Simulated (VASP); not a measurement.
Given:

```
GaAs
1.0
    0.00000     2.82375     2.74916
    2.88397     0.00000     2.74916
    2.88397     2.82375     0.00000
Ga As
1 1
Direct
  0.00000   0.00000   0.00000
  0.24205   0.25795   0.25795
```

All values below come from PBE GGA, VASP's PBE PAW potentials (set 64) (plane waves; VASP). Run with 400 eV cut-off, 7×7×7 Γ-centred mesh, Gaussian smearing of 0.050 eV, potentials Ga_d As.

Problem. Estimate the energy per atom (σ→0), pressure, band gap (on the k-mesh) with the smallest direct gap where there is one.

Solution. 
```yaml
band gap (on the k-mesh): 0.36 eV
smallest direct gap (on the k-mesh): 0.36 eV
energy per atom (σ→0): -4105 meV/atom
pressure: 3.98 GPa
```

Total energies compare only between runs with the same potentials, cut-off and functional.

The compound is GaAs in the zinc blende structure. The cell was not relaxed at this level, atoms are displaced from their ideal sites.
